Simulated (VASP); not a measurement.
Computed with PBE GGA, VASP's PBE PAW potentials (set 64) (plane waves; VASP).

VASP ran on this input.

### INCAR
```
ALGO = Normal
EDIFF = 1E-7
ENCUT = 530
GGA = PE
IBRION = 6
ISIF = 3
ISMEAR = 1
LASPH = .TRUE.
LCHARG = .FALSE.
LMAXMIX = 4
LREAL = .FALSE.
LWAVE = .FALSE.
NELM = 100
NFREE = 2
NSW = 1
POTIM = 0.015
PREC = Accurate
SIGMA = 0.1
SYSTEM = Mg2Sn
```

KPOINTS:
```
Automatic mesh
0
Gamma
7 7 7
0 0 0
```

**POSCAR**
```
Mg2Sn
1
    0.0000000000     3.4053753759     3.4053753759
    3.4053753759     0.0000000000     3.4053753759
    3.4053753759     3.4053753759     0.0000000000
Mg Sn
2 1
Direct
  0.2500000000   0.2500000000   0.2500000000
  0.7500000000   0.7500000000   0.7500000000
  1.0000000000   0.0000000000   0.0000000000
```

POTCAR, in this order: Mg Sn_d (PBE.64 set). Program: vasp_std.

The run wrote:

**OUTCAR**
```
 ion  position               nearest neighbor table
   1  0.250  0.250  0.250-   3 2.95   3 2.95   3 2.95   3 2.95   2 3.41   2 3.41   2 3.41   2 3.41
                             2 3.41   2 3.41
   2  0.750  0.750  0.750-   3 2.95   3 2.95   3 2.95   3 2.95   1 3.41   1 3.41   1 3.41   1 3.41
                             1 3.41   1 3.41
   3  0.000  0.000  0.000-   2 2.95   2 2.95   2 2.95   1 2.95   1 2.95   1 2.95   2 2.95   1 2.95
  LATTYP: Found a face centered cubic cell.
 ALAT       =     6.8107507518
 Subroutine PRICEL returns:
 Original cell was already a primitive cell.
 Subroutine GETGRP returns: Found 48 space group operations
The static configuration has the point symmetry O_h .
The dynamic configuration has the point symmetry O_h .
 Subroutine INISYM returns: Found 48 space group operations
 Subroutine IBZKPT returns following result:
 Found     20 irreducible k-points:

 Following reciprocal coordinates:
            Coordinates               Weight
  0.000000  0.000000  0.000000      1.000000
  0.142857  0.000000  0.000000      8.000000
  0.285714  0.000000  0.000000      8.000000
  0.428571  0.000000  0.000000      8.000000
  0.142857  0.142857  0.000000      6.000000
  0.285714  0.142857  0.000000     24.000000
  0.428571  0.142857  0.000000     24.000000
 -0.428571  0.142857  0.000000     24.000000
 -0.285714  0.142857  0.000000     24.000000
 -0.142857  0.142857  0.000000     12.000000
  0.285714  0.285714  0.000000      6.000000
  0.428571  0.285714  0.000000     24.000000
 -0.428571  0.285714  0.000000     24.000000
 -0.285714  0.285714  0.000000     12.000000
  0.428571  0.428571  0.000000      6.000000
 -0.428571  0.428571  0.000000     12.000000
  0.428571  0.285714  0.142857     24.000000
 -0.428571  0.285714  0.142857     48.000000
 -0.428571  0.428571  0.142857     24.000000
 -0.285714  0.428571  0.142857     24.000000
 Subroutine IBZKPT_HF returns following result:
...
```

### OUTCAR
```


   1 f  =    6.234850 THz    39.174720 2PiTHz  207.972222 cm-1    25.785258 meV

   2 f  =    6.234850 THz    39.174720 2PiTHz  207.972222 cm-1    25.785258 meV

   3 f  =    6.234850 THz    39.174720 2PiTHz  207.972222 cm-1    25.785258 meV

   4 f  =    5.496270 THz    34.534085 2PiTHz  183.335842 cm-1    22.730737 meV

   5 f  =    5.496270 THz    34.534085 2PiTHz  183.335842 cm-1    22.730737 meV

   6 f  =    5.496270 THz    34.534085 2PiTHz  183.335842 cm-1    22.730737 meV

   7 f/i=    0.002334 THz     0.014666 2PiTHz    0.077857 cm-1     0.009653 meV

   8 f/i=    0.002334 THz     0.014666 2PiTHz    0.077857 cm-1     0.009653 meV

   9 f/i=    0.002334 THz     0.014666 2PiTHz    0.077857 cm-1     0.009653 meV

 ELASTIC MODULI CONTR FROM IONIC RELAXATION (kBar)
 Direction    XX          YY          ZZ          XY          YZ          ZX
 --------------------------------------------------------------------------------
 XX          -0.0000     -0.0000      0.0000      0.0000     -0.0000      0.0000
 YY          -0.0000     -0.0000     -0.0000      0.0000      0.0000      0.0000
 ZZ           0.0000     -0.0000     -0.0000      0.0000      0.0000      0.0000
 XY           0.0000      0.0000      0.0000    -53.1263     -0.0000      0.0000
 YZ          -0.0000      0.0000      0.0000     -0.0000    -53.1263      0.0000
 ZX           0.0000      0.0000      0.0000      0.0000      0.0000    -53.1263
 --------------------------------------------------------------------------------

 TOTAL ELASTIC MODULI (kBar)
 Direction    XX          YY          ZZ          XY          YZ          ZX
 --------------------------------------------------------------------------------
 XX         652.8695    281.1230    281.1230     -0.0000     -0.0000      0.0000
 YY         281.1230    652.8695    281.1230     -0.0000     -0.0000      0.0000
 ZZ         281.1230    281.1230    652.8695     -0.0000     -0.0000      0.0000
 XY          -0.0000     -0.0000     -0.0000    297.9270     -0.0000      0.0000
 YZ          -0.0000     -0.0000     -0.0000     -0.0000    297.9270      0.0000
 ZX           0.0000      0.0000      0.0000      0.0000      0.0000    297.9270
 --------------------------------------------------------------------------------
```
(Selected blocks of OUTCAR.)

Finite-difference elastic constants of metals are sensitive to mesh and smearing; shear constants can be off by tens of GPa.

The compound is Mg2Sn in the antifluorite structure. It was relaxed first.
